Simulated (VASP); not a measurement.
# Ti24O47 (a cell with a defect) in VASP: single point with PBEsol

Aim: the single point of Ti24O47 (a cell with a defect) with PBEsol.

Program: VASP 6.6.1. These are calculated values, not measurements. Logs are shortened: lines on timing, memory, paths and dates and some standing lists are left out, and cuts for length are marked.

## 1. The cell of the first run

The cell holds a defect, 71 atoms: a = 9.183 Å, b = 9.183 Å, c = 8.817 Å, α = 90.00°, β = 90.00°, γ = 90.00°.

## 2. Single point, PBEsol

INCAR

```
SYSTEM = Ti24O47
PREC = Accurate
ENCUT = 520
EDIFF = 1E-6
ISMEAR = -1
SIGMA = 0.05
LREAL = Auto
LASPH = .TRUE.
NELM = 120
ALGO = Normal
ISIF = 2
LWAVE = .FALSE.
LCHARG = .FALSE.
GGA = PS
NELECT = 568.0
ISYM = 0
NBANDS = 326
GGA_COMPAT = .FALSE.
```

KPOINTS

```
Automatic mesh
0
Gamma
  1 1 1
  0.25 0.25 0.25
```

POSCAR

```
Ti24O47
1.0
    9.1828280000      0.0000000000      0.0000000000
    0.0000000000      9.1828280000      0.0000000000
    0.0000000000      0.0000000000      8.8166120000
Ti O
24 47
Direct
    0.9884690000      0.0115230000      0.9993900000
    0.0033860000      0.9864780000      0.3291180000
    0.0134360000      0.9966400000      0.6696490000
    0.0020310000      0.4965050000      0.0012890000
    0.0019980000      0.5032990000      0.3341270000
    0.9980420000      0.4982070000      0.6668650000
    0.5039350000      0.9983710000      0.0004330000
    0.5011790000      0.0024750000      0.3349270000
    0.4969300000      0.9971380000      0.6674820000
    0.5138810000      0.4864470000      0.9993860000
    0.4793400000      0.5175520000      0.3131050000
    0.4818520000      0.5204440000      0.6857650000
    0.2481500000      0.2435970000      0.1675250000
    0.2509260000      0.2520940000      0.4986800000
    0.2550010000      0.2518110000      0.8346150000
    0.2465950000      0.7597000000      0.1634320000
    0.2513570000      0.7481790000      0.4991450000
    0.2403550000      0.7536010000      0.8350200000
    0.7516620000      0.2541660000      0.1685680000
    0.7727610000      0.2269180000      0.4991990000
    0.7458500000      0.2485170000      0.8295080000
    0.7474710000      0.7450470000      0.1675370000
    0.7479800000      0.7488840000      0.5032450000
    0.7567450000      0.7515740000      0.8343860000
    0.1508110000      0.1529890000      0.9989050000
    0.1545580000      0.1498840000      0.3329200000
    0.1543480000      0.1496810000      0.6663130000
    0.1508780000      0.6535720000      0.9998820000
    0.1563540000      0.6498570000      0.3322850000
    0.1559750000      0.6492960000      0.6665290000
    0.6505780000      0.1562220000      0.9994150000
    0.6494510000      0.1584280000      0.3376980000
    0.6497980000      0.1573420000      0.6611560000
    0.6554310000      0.6474320000      0.9995150000
    0.6499580000      0.6470930000      0.3346540000
    0.6501160000      0.6477160000      0.6638160000
    0.3525140000      0.3445080000      0.9993160000
    0.3520290000      0.3491710000      0.3348400000
    0.3525830000      0.3497410000      0.6642240000
    0.3461680000      0.8489050000      0.9989380000
    0.3503030000      0.8438510000      0.3324370000
    0.3499020000      0.8433250000      0.6666060000
    0.8434200000      0.3493610000      0.9994410000
    0.8423960000      0.3499820000      0.3377110000
    0.8412100000      0.3504130000      0.6610600000
    0.8469450000      0.8491580000      0.0001210000
    0.8500650000      0.8452330000      0.3322950000
    0.8497580000      0.8451300000      0.6661240000
    0.0979620000      0.4001480000      0.1661600000
    0.0971620000      0.3988670000      0.4995280000
    0.0979670000      0.3998910000      0.8321070000
    0.0963650000      0.9036110000      0.1618980000
    0.1012680000      0.8983750000      0.4994250000
    0.0961380000      0.9034290000      0.8369490000
    0.5947870000      0.4049620000      0.1745350000
    0.5946500000      0.4049840000      0.8240880000
    0.5997650000      0.9015710000      0.1664740000
    0.6008570000      0.9025850000      0.4988660000
    0.5995510000      0.9019150000      0.8325040000
    0.4029280000      0.0963400000      0.1663090000
    0.4010230000      0.0944380000      0.4996680000
    0.4026910000      0.0964540000      0.8318760000
    0.3988960000      0.5995340000      0.1539100000
    0.4091310000      0.5903000000      0.4993560000
    0.4001380000      0.6009640000      0.8451450000
    0.9009120000      0.0989770000      0.1705040000
    0.9090710000      0.0904390000      0.4994480000
    0.9008820000      0.0990130000      0.8283350000
    0.9034030000      0.5969560000      0.1666540000
    0.9053020000      0.5987400000      0.4991590000
    0.9033790000      0.5969120000      0.8322150000
```

Potentials or basis: VASP PAW PBE potentials, release 64 (Ti_sv, O).

The run is started by

```console
$ cat potpaw_PBE.64/Ti_sv/POTCAR potpaw_PBE.64/O/POTCAR > POTCAR
$ mpirun -np 1 vasp_std > vasp.out
```

OUTCAR:

```text
SYSTEM = Ti24O47
   PREC = Accurate
   ENCUT = 520
   EDIFF = 1E-6
   ISMEAR = -1
   LREAL = Auto
   LASPH = .TRUE.
   NELM = 120
   ISIF = 2
   GGA = PS
   NELECT = 568.0
   ISYM = 0

 ion  position               nearest neighbor table
   1  0.988  0.012  0.999-  68 1.89  66 1.89  25 1.98  46 1.98  54 2.00  52 2.00   2 2.92   3 2.92

   2  0.003  0.986  0.329-  52 1.87  47 1.91  53 1.93  66 1.98  67 1.98  26 2.04   1 2.92
   3  0.013  0.997  0.670-  54 1.87  27 1.91  53 1.93  68 1.98  67 1.98  48 2.05   1 2.92
   4  0.002  0.497  0.001-  49 1.92  51 1.95  69 1.95  71 1.97  43 1.99  28 1.99
   5  0.002  0.503  0.334-  70 1.92  69 1.93  50 1.95  29 1.95  49 1.97  44 2.03
   6  0.998  0.498  0.667-  71 1.92  70 1.94  51 1.94  50 1.96  45 1.98  30 2.01
   7  0.504  0.998  0.000-  57 1.93  59 1.94  60 1.95  62 1.97  31 1.98  40 2.00
   8  0.501  0.002  0.335-  61 1.92  60 1.94  58 1.94  57 1.97  32 1.98  41 2.01
   9  0.497  0.997  0.667-  62 1.92  61 1.94  59 1.94  42 1.95  58 1.97  33 2.03
  10  0.514  0.486  0.999-  55 1.87  56 1.87  34 1.97  37 1.97  65 2.01  63 2.01  12 2.80  11 2.80

  11  0.479  0.518  0.313-  63 1.76  64 1.89  55 1.92  38 1.95  35 1.98  10 2.80
  12  0.482  0.520  0.686-  65 1.76  64 1.89  56 1.92  36 1.95  39 1.98  10 2.80
  13  0.248  0.244  0.168-  26 1.90  25 1.92  60 1.96  49 1.99  37 1.99  38 2.01
  14  0.251  0.252  0.499-  38 1.93  26 1.95  39 1.95  50 1.95  27 1.96  61 2.00
  15  0.255  0.252  0.835-  37 1.91  25 1.96  39 1.97  62 1.97  51 1.98  27 1.98
  16  0.247  0.760  0.163-  40 1.90  52 1.91  41 1.93  28 1.95  29 1.98  63 2.03  18 2.90
  17  0.251  0.748  0.499-  29 1.93  41 1.94  42 1.94  30 1.94  53 1.95  64 2.05
  18  0.240  0.754  0.835-  28 1.91  54 1.91  30 1.93  40 1.95  42 1.97  65 2.03  16 2.90
  19  0.752  0.254  0.169-  44 1.92  43 1.92  32 1.97  31 1.97  66 1.98  55 2.00
  20  0.773  0.227  0.499-  67 1.77  32 1.92  44 1.93  45 1.93  33 1.93
  21  0.746  0.249  0.830-  33 1.92  31 1.93  45 1.96  43 1.98  68 1.98  56 2.00
  22  0.747  0.745  0.168-  34 1.93  35 1.94  47 1.96  69 1.97  57 1.98  46 1.98
  23  0.748  0.749  0.503-  36 1.92  48 1.93  58 1.95  35 1.97  47 1.98  70 2.00  24 2.92
  24  0.757  0.752  0.834-  46 1.90  48 1.92  71 1.96  34 1.97  59 2.00  36 2.03  23 2.92
  25  0.151  0.153  0.999-  13 1.92  15 1.96   1 1.98
  26  0.155  0.150  0.333-  13 1.90  14 1.95   2 2.04
  27  0.154  0.150  0.666-   3 1.91  14 1.96  15 1.98
  28  0.151  0.654  1.000-  18 1.91  16 1.95   4 1.99
  29  0.156  0.650  0.332-  17 1.93   5 1.95  16 1.98
  30  0.156  0.649  0.667-  18 1.93  17 1.94   6 2.01
[... 39 lines left out ...]
  70  0.905  0.599  0.499-   5 1.92   6 1.94  23 2.00
  71  0.903  0.597  0.832-   6 1.92  24 1.96   4 1.97

IMPORTANT INFORMATION: All symmetrisations will be switched off!
NOSYMM: (Re-)initialisation of all symmetry stuff for point group C_1.

----------------------------------------------------------------------------------------

                                     Primitive cell

  volume of cell :     743.4549

  direct lattice vectors                    reciprocal lattice vectors
     9.182828000  0.000000000  0.000000000     0.108898914  0.000000000  0.000000000
     0.000000000  9.182828000  0.000000000     0.000000000  0.108898914  0.000000000
     0.000000000  0.000000000  8.816612000     0.000000000  0.000000000  0.113422253

  length of vectors
     9.182828000  9.182828000  8.816612000     0.108898914  0.108898914  0.113422253

  position of ions in fractional coordinates (direct lattice)
     0.988469000  0.011523000  0.999390000
     0.003386000  0.986478000  0.329118000
     0.013436000  0.996640000  0.669649000
     0.002031000  0.496505000  0.001289000
     0.001998000  0.503299000  0.334127000
     0.998042000  0.498207000  0.666865000
[... 63 lines left out ...]
     0.905302000  0.598740000  0.499159000
     0.903379000  0.596912000  0.832215000

  ion indices of the primitive-cell ions
   primitive index   ion index
                 1           1
                 2           2
                 3           3
                 4           4
                 5           5
                 6           6
[... 63 lines left out ...]
                70          70
                71          71

----------------------------------------------------------------------------------------

 KPOINTS: Automatic mesh

Automatic generation of k-mesh.
 Grid dimensions read from file:
 generate k-points for:    1    1    1

 Generating k-lattice:

  Cartesian coordinates                     Fractional coordinates (reciprocal lattice)
     0.108898914  0.000000000  0.000000000     1.000000000  0.000000000  0.000000000
     0.000000000  0.108898914  0.000000000     0.000000000  1.000000000  0.000000000
     0.000000000  0.000000000  0.113422253     0.000000000  0.000000000  1.000000000

  Length of vectors
     0.108898914  0.108898914  0.113422253

  Shift w.r.t. Gamma in fractional coordinates (k-lattice)
     0.250000000  0.250000000  0.250000000

 Subroutine IBZKPT returns following result:
 ===========================================

 Found      4 irreducible k-points:

 Following reciprocal coordinates:
            Coordinates               Weight
  0.250000  0.250000  0.250000      2.000000
 -0.250000  0.250000  0.250000      2.000000
 -0.250000 -0.250000  0.250000      2.000000
  0.250000 -0.250000  0.250000      2.000000
   k-points           NKPTS =      4   k-points in BZ     NKDIM =      4   number of bands    NBANDS=    326
   number of dos      NEDOS =    301   number of ions     NIONS =     71
   total plane-waves  NPLWV = 343000
   dimension x,y,z NGX =    70 NGY =   70 NGZ =   70
   dimension x,y,z NGXF=   140 NGYF=  140 NGZF=  140
   ions per type =              24  47
   NGX,Y,Z   is equivalent  to a cutoff of  12.67, 12.67, 13.20 a.u.
   NGXF,Y,Z  is equivalent  to a cutoff of  25.35, 25.35, 26.40 a.u.
 SYSTEM =  Ti24O47
   PREC   = accura    normal or accurate (medium, high low for compatibility)
   ISTART =      0    job   : 0-new  1-cont  2-samecut
   ICHARG =      2    charge: 1-file 2-atom 10-const
   ISPIN  =      1    spin polarized calculation?
   LNONCOLLINEAR =      F non collinear calculations
   LSORBIT =      F    spin-orbit coupling
   LASPH  =      T    aspherical Exc in radial PAW
   ENCUT  =  520.0 eV  38.22 Ry    6.18 a.u.  17.07 17.07 16.39*2*pi/ulx,y,z
   NELM   =    120;   NELMIN=  2; NELMDL= -5     # of ELM steps
   EDIFF  = 0.1E-05   stopping-criterion for ELM
   LREAL  =      T    real-space projection
   EDIFFG = 0.1E-04   stopping-criterion for IOM
   NSW    =      0    number of steps for IOM
   IBRION =     -1    ionic relax: 0-MD 1-quasi-New 2-CG
   NFREE  =      0    steps in history (QN), initial steepest desc. (CG)
   ISIF   =      2    stress and relaxation
   ISYM   =      0    0-nonsym 1-usesym 2-fastsym
   POTIM  = 0.5000    time-step for ionic-motion
   TEBEG  =    0.0;   TEEND  =   0.0 temperature during run
   PSTRESS=    0.0 pullay stress
   NELECT =     568.0000    total number of electrons
   NUPDOWN=      -1.0000    fix difference up-down
   EMIN   =  10.00;   EMAX   =-10.00  energy-range for DOS
   EFERMI =   0.00;   METHOD = LEGACY
   ISMEAR =    -1;   SIGMA  =   0.05  broadening in eV -4-tet -1-fermi 0-gaus
   EFERMI_NEDOS =   21; number of points for ismear=-14 and -15
   IALGO  =     38    algorithm
   IMIX   =      4    mixing-type and parameters
     AMIX     =   0.40;   BMIX     =  1.00
     AMIX_MAG =   1.60;   BMIX_MAG =  1.00
  volume/ion in A,a.u.               =      10.47        70.66
  Fermi-wavevector in a.u.,A,eV,Ry     =   1.496601  2.828166 30.474532  2.239815
  Thomas-Fermi vector in A             =   2.608597
   LORBIT       =      0    0 simple, 1 ext, 2 COOP (PROOUT), +10 PAW based schemes
   GGA     = PS    functional components
   LHFCALC =     F    Hartree Fock is set to
   AEXX    =    0.0000 exact exchange contribution
   IVDW    =     0    specifies the selected vdW correction
   LEPSILON=     F    determine dielectric tensor
   LRPA    =     F    only Hartree local field effects (RPA)
 non-spin polarized calculation
  energy-cutoff  :      520.00
  volume of cell :      743.45
 maximum number of plane-waves:     20027
 NGX is ok and might be reduce to    70
   NGX = 35   NGY = 35   NGZ = 33

 number of electron     568.0000022 magnetization

 Free energy of the ion-electron system (eV)
  ---------------------------------------------------
  ext. energy  EPLUGINS =         0.00000000
  ---------------------------------------------------
  free energy    TOTEN  =      -676.76686488 eV

  energy without entropy =     -676.76686488  energy(sigma->0) =     -676.76686488

 E-fermi :   5.5862     XC(G=0): -11.6192

 val. band max:        4.5189574815   @ k =   0.2500  -0.2500   0.2500
 cond. band min:       6.6846779297   @ k =   0.2500   0.2500   0.2500
 fundamental gap:      2.1657204481
 Fermi energy:         5.5861990824

 k-point     1 :       0.2500    0.2500    0.2500
  band No.  band energies     occupation
      1     -51.9934      2.00000
      2     -51.9851      2.00000
      3     -51.9738      2.00000
      4     -51.9672      2.00000
      5     -51.9435      2.00000
      6     -51.9287      2.00000
[... 1185 lines left out ...]
    295       7.0970      0.00000
    296       7.1560      0.00000
 [bands above 296 left out]

------------------------ aborting loop because EDIFF is reached ----------------------------------------

  FORCE on cell =-STRESS in cart. coord.  units (eV):
  Direction    XX          YY          ZZ          XY          YZ          ZX
  --------------------------------------------------------------------------------------
  -------------------------------------------------------------------------------------
  Total      -18.3299596    -18.3135559     -7.6976715     -9.3066361     -0.0104829     -0.0639271
  in kB      -39.5018525    -39.4665017    -16.5888136    -20.0562016     -0.0225911     -0.1377656
  external PRESSURE =     -31.8523893 kB  Pullay stress =       0.0000000 kB

 VOLUME and BASIS-vectors are now :
 -----------------------------------------------------------------------------
  energy-cutoff  :      520.00
  volume of cell :      743.45
      direct lattice vectors                 reciprocal lattice vectors
     9.182828000  0.000000000  0.000000000     0.108898914  0.000000000  0.000000000
     0.000000000  9.182828000  0.000000000     0.000000000  0.108898914  0.000000000
     0.000000000  0.000000000  8.816612000     0.000000000  0.000000000  0.113422253

 POSITION                                       TOTAL-FORCE (eV/Angst)
 -----------------------------------------------------------------------------------
      9.07694      0.10581      8.81123         0.003416     -0.004406      0.000291
      0.03109      9.05866      2.90171        -0.002055      0.002018      0.042230
      0.12338      9.15197      5.90404        -0.017457     -0.000103     -0.034129
      0.01865      4.55932      0.01136        -0.010085     -0.005214     -0.016718
      0.01835      4.62171      2.94587         0.008900     -0.024717     -0.016135
      9.16485      4.57495      5.87949         0.015469     -0.006701      0.000229
[... 63 lines left out ...]
      8.31323      5.49813      4.40089        -0.028849      0.016905      0.017656
      8.29557      5.48134      7.33732        -0.002978      0.018126      0.016944
 -----------------------------------------------------------------------------------
    total drift:                               -0.003902      0.026879     -0.048323

  FREE ENERGIE OF THE ION-ELECTRON SYSTEM (eV)
  ---------------------------------------------------
  free  energy   TOTEN  =      -676.7668648808 eV

  energy  without entropy=     -676.7668648788  energy(sigma->0) =     -676.76686488
```

It took 43 min on 1 thread of Intel Xeon Platinum 8259CL at 2.50GHz (Skylake/Cascade Lake), shared host; peak memory 1.1 GiB.

Results:

```
Free energy   : -676.7669 eV
Largest force : 0.140 eV/Å
```

Forces on the atoms (eV/Å):
```
Ti   0.003 -0.004  0.000
Ti  -0.002  0.002  0.042
Ti  -0.017  0.000 -0.034
Ti  -0.010 -0.005 -0.017
Ti   0.009 -0.025 -0.016
Ti   0.015 -0.007  0.000
Ti  -0.003 -0.002  0.001
Ti   0.023 -0.015 -0.032
Ti   0.023 -0.004 -0.012
Ti  -0.014  0.019 -0.002
Ti   0.038 -0.011  0.096
Ti   0.029 -0.032 -0.092
Ti   0.008  0.023 -0.014
Ti  -0.008 -0.015 -0.021
Ti  -0.002 -0.017 -0.014
Ti   0.012 -0.022  0.016
Ti   0.026 -0.031 -0.004
Ti   0.023 -0.019  0.005
Ti  -0.006 -0.001  0.032
Ti  -0.094  0.093  0.003
Ti  -0.005  0.011 -0.012
Ti   0.002 -0.007 -0.020
Ti   0.015  0.018 -0.016
Ti  -0.039 -0.007 -0.019
O   -0.001 -0.046 -0.005
O   -0.042 -0.016  0.017
O   -0.005  0.006  0.010
O   -0.033 -0.025  0.005
O   -0.020 -0.025 -0.007
O   -0.027 -0.028 -0.005
O   -0.031 -0.021  0.004
O   -0.030 -0.028 -0.006
O   -0.050 -0.022 -0.008
O   -0.037  0.003 -0.009
O   -0.003 -0.064  0.024
O    0.015 -0.048 -0.008
O   -0.009  0.038  0.011
O    0.045 -0.012  0.018
O    0.050  0.005 -0.027
O    0.032  0.038 -0.009
O    0.026  0.024 -0.002
O    0.025  0.018  0.000
O    0.028  0.032 -0.016
O    0.022  0.051  0.001
O    0.038  0.022 -0.001
O    0.045  0.003  0.015
O   -0.002  0.014  0.002
O    0.012  0.042 -0.009
O    0.015 -0.019  0.015
O    0.008  0.008  0.013
O    0.003 -0.003  0.010
O    0.009  0.002 -0.044
O    0.007 -0.010  0.002
O    0.000 -0.008  0.043
O    0.036 -0.035 -0.004
O    0.036 -0.032  0.014
O    0.003  0.003  0.008
O   -0.007 -0.005  0.018
O    0.024 -0.018  0.006
O   -0.020  0.008  0.005
O   -0.021  0.033  0.009
O   -0.011  0.013  0.022
O   -0.060  0.068 -0.106
O   -0.024  0.029 -0.007
O   -0.064  0.055  0.097
O   -0.013  0.013  0.012
O    0.069 -0.066 -0.007
O   -0.013  0.012 -0.012
O   -0.021  0.013  0.001
O   -0.029  0.017  0.018
O   -0.003  0.018  0.017
```

Levels at points of the mesh, in eV from the Fermi level:
| k point | band 282 | band 283 | band 284 | band 285 | band 286 | band 287 |
| --- | --- | --- | --- | --- | --- | --- |
| (0.25, 0.25, 0.25) | -1.40 | -1.38 | -1.09 | 1.10 | 1.14 | 1.19 |

Caveat: the cell carries a net charge on a neutralising background, which shifts energy and pressure; the cell is charged against a uniform background, so pressure and absolute levels hang on convention; the PAW data sets were made with another functional, which shifts forces and pressure a little.
